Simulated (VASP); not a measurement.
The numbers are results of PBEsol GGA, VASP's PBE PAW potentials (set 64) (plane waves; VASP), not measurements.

VASP ran on this input.

### POSCAR
```
GaN
1
    1.5912219442    -2.7560772156     0.0000000000
    1.5912219442     2.7560772156     0.0000000000
    0.0000000000     0.0000000000     5.1801024123
Ga N
2 2
Direct
  0.6666670000   0.3333330000   0.5000334008
  0.3333330000   0.6666670000   0.0000334008
  0.6666670000   0.3333330000   0.8769665992
  0.3333330000   0.6666670000   0.3769665992
```

### INCAR
```
ALGO = Normal
EDIFF = 1E-6
EDIFFG = -0.005
ENCUT = 620
GGA = PS
IBRION = 2
ISIF = 4
ISMEAR = 0
LASPH = T
LCHARG = F
LMAXMIX = 4
LREAL = F
LWAVE = F
NELM = 100
NSW = 40
PREC = Accurate
SIGMA = 0.05
SYSTEM = GaN
```

File KPOINTS:
```
Automatic mesh
0
Gamma
9 9 5
0 0 0
```

POTCAR, in this order: Ga_d N (PBE.64 set). Program: vasp_std.

The resulting files:

### OSZICAR
```
       N       E                     dE             d eps       ncg     rms          rms(c)
DAV:   1     0.295662778978E+03    0.29566E+03   -0.20459E+04  1668   0.339E+03
DAV:   2     0.960872974942E+01   -0.28605E+03   -0.27717E+03  1742   0.576E+02
DAV:   3    -0.282487835476E+02   -0.37858E+02   -0.37507E+02  1818   0.168E+02
DAV:   4    -0.298967472743E+02   -0.16480E+01   -0.16431E+01  2212   0.369E+01
DAV:   5    -0.299226395897E+02   -0.25892E-01   -0.25885E-01  1790   0.434E+00    0.102E+01
DAV:   6    -0.262436570689E+02    0.36790E+01   -0.13423E+01  2932   0.583E+01    0.304E+00
DAV:   7    -0.263204386810E+02   -0.76782E-01   -0.15859E+00  1716   0.112E+01    0.261E+00
DAV:   8    -0.262983967189E+02    0.22042E-01   -0.30867E-01  2752   0.837E+00    0.953E-01
DAV:   9    -0.262728613482E+02    0.25535E-01   -0.12294E-01  2792   0.597E+00    0.293E-01
DAV:  10    -0.262737216922E+02   -0.86034E-03   -0.60690E-03  1860   0.864E-01    0.128E-01
DAV:  11    -0.262736347950E+02    0.86897E-04   -0.91902E-04  2488   0.579E-01    0.224E-02
DAV:  12    -0.262736417310E+02   -0.69360E-05   -0.13257E-04  1774   0.926E-02    0.126E-02
DAV:  13    -0.262736414024E+02    0.32863E-06   -0.12599E-05  2220   0.832E-02    0.271E-03
DAV:  14    -0.262736414764E+02   -0.73987E-07   -0.14022E-06  1290   0.228E-02
   1 F= -.26273641E+02 E0= -.26273641E+02  d E =-.262736E+02
       N       E                     dE             d eps       ncg     rms          rms(c)
DAV:   1    -0.262737830240E+02   -0.14162E-03   -0.54073E-03  1810   0.616E-01    0.645E-02
DAV:   2    -0.262737150239E+02    0.68000E-04   -0.21606E-04  2198   0.233E-01    0.383E-02
DAV:   3    -0.262736736862E+02    0.41338E-04   -0.65854E-05  2204   0.129E-01    0.331E-03
DAV:   4    -0.262736754493E+02   -0.17631E-05   -0.20054E-05  1614   0.485E-02    0.220E-03
DAV:   5    -0.262736753877E+02    0.61654E-07   -0.50755E-07   876   0.809E-03
   2 F= -.26273675E+02 E0= -.26273675E+02  d E =-.339113E-04
       N       E                     dE             d eps       ncg     rms          rms(c)
DAV:   1    -0.262736984151E+02   -0.22966E-04   -0.96995E-04  1816   0.261E-01    0.274E-02
DAV:   2    -0.262736860610E+02    0.12354E-04   -0.38624E-05  2228   0.976E-02    0.162E-02
DAV:   3    -0.262736786264E+02    0.74346E-05   -0.11376E-05  1980   0.550E-02    0.144E-03
DAV:   4    -0.262736789824E+02   -0.35601E-06   -0.39809E-06  1582   0.218E-02
   3 F= -.26273679E+02 E0= -.26273679E+02  d E =-.375060E-04
       N       E                     dE             d eps       ncg     rms          rms(c)
DAV:   1    -0.262736728167E+02    0.58096E-05   -0.26118E-03  1584   0.398E-01    0.101E-02
DAV:   2    -0.262736812430E+02   -0.84262E-05   -0.10654E-04  1824   0.105E-01    0.585E-03
DAV:   3    -0.262736804197E+02    0.82328E-06   -0.40323E-06  1860   0.215E-02
   4 F= -.26273680E+02 E0= -.26273680E+02  d E =-.143733E-05
```

### OUTCAR
```
------------------------ aborting loop because EDIFF is reached ----------------------------------------
  FORCE on cell =-STRESS in cart. coord.  units (eV):
  Direction    XX          YY          ZZ          XY          YZ          ZX
  --------------------------------------------------------------------------------------
  Total       -0.0512555     -0.0512555     -0.0576447      0.0000000      0.0000000      0.0000000
  in kB       -1.8074280     -1.8074279     -2.0327303      0.0000000      0.0000000      0.0000000
  external PRESSURE =      -1.8825287 kB  Pullay stress =       0.0000000 kB
  volume of cell :       45.43
      direct lattice vectors                 reciprocal lattice vectors
     1.590670503 -2.755122092 -0.000000000     0.314332855 -0.181480161  0.000000000
     1.590670503  2.755122092  0.000000000     0.314332855  0.181480161  0.000000000
     0.000000000  0.000000000  5.183694627     0.000000000 -0.000000000  0.192912598
  FREE ENERGIE OF THE ION-ELECTRON SYSTEM (eV)
  ---------------------------------------------------
  free  energy   TOTEN  =       -26.2736804197 eV

  energy  without entropy=      -26.2736804197  energy(sigma->0) =      -26.27368042

 reached required accuracy - stopping structural energy minimisation
```
(Selected blocks of OUTCAR.)

File CONTCAR:
```
GaN
   1.00000000000000
     1.5906705033798831   -2.7551220922648474   -0.0000000000000000
     1.5906705033798831    2.7551220922648474    0.0000000000000000
     0.0000000000000000    0.0000000000000000    5.1836946267786255
  Ga              N
     2     2
Direct
     0.6666669999999968    0.3333330000000032    0.5002336297024873
     0.3333330000000032    0.6666669999999968    0.0002336297024874
     0.6666669999999968    0.3333330000000032    0.8767663702975151
     0.3333330000000032    0.6666669999999968    0.3767663702975151
```

The compound is GaN in the wurtzite structure. This run relaxes the atomic positions and the cell's shape at fixed volume (ISIF = 4), so the volume is an input, not a result. The small pressure that remains (-1.9 kB) shows that it lies close to equilibrium. Symmetry was kept, so distortions that lower it aren't found.
